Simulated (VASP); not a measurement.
MgZr2:

```xyz
3
Lattice="0.0000 3.3632 3.3632 3.3632 0.0000 3.3632 3.3632 3.3632 0.0000" Properties=species:S:1:pos:R:3 pbc="T T T"
Mg    0.0000    0.0000    0.0000
Zr    1.6816    1.6816    1.6816
Zr    5.0447    5.0447    5.0447
```

The cell was built by a generator and needn't be a form met in nature.

* Program: VASP 6.6.1
* Task: single point
* Functional: PBE
* Potentials or basis: VASP PAW PBE potentials, release 64 (Mg, Zr_sv)
* Cutoff: 520 eV
* k mesh: 7 × 7 × 7
* Occupations: fermi-dirac, width 0.05 eV
* Spin: no spin polarisation

On this cell: pressure 0.1 GPa; largest force zero by symmetry; band gap on the k mesh none (metal or under the smearing width).

The same run follows on a disturbed copy (atoms moved at random, drawn with an rms of 0.05 Å):

```xyz
3
Lattice="0.0000 3.3632 3.3632 3.3632 0.0000 3.3632 3.3632 3.3632 0.0000" Properties=species:S:1:pos:R:3 pbc="T T T"
Mg   -0.0469    0.0451    0.0207
Zr    1.6412    1.6782    1.6604
Zr    5.0126    5.0234    5.0493
```

Task: What does the disturbed cell give?

Result: The energy (extrapolated to zero smearing) moves by +5.7 meV/atom; pressure 0.2 GPa; largest force 0.459 eV/Å; band gap on the k mesh none (metal or under the smearing width).

Forces on the atoms (eV/Å):
```
Mg   0.068 -0.402 -0.210
Zr   0.014  0.121  0.213
Zr  -0.082  0.281 -0.003
```

Stress tensor (GPa, compression positive):
```
 0.21  0.39 -0.30
 0.39  0.11  0.18
-0.30  0.18  0.20
```

Time and hardware: of two timed runs behind this (PBE single point; inputs of 3 atoms), the shorter took 22 s of wall time and the longer 2.3 min, on one MPI rank of AMD EPYC 9R45 (Zen 5). Launch command: `mpirun -np 1 vasp_std > vasp.out`. The hosts were shared with other jobs.
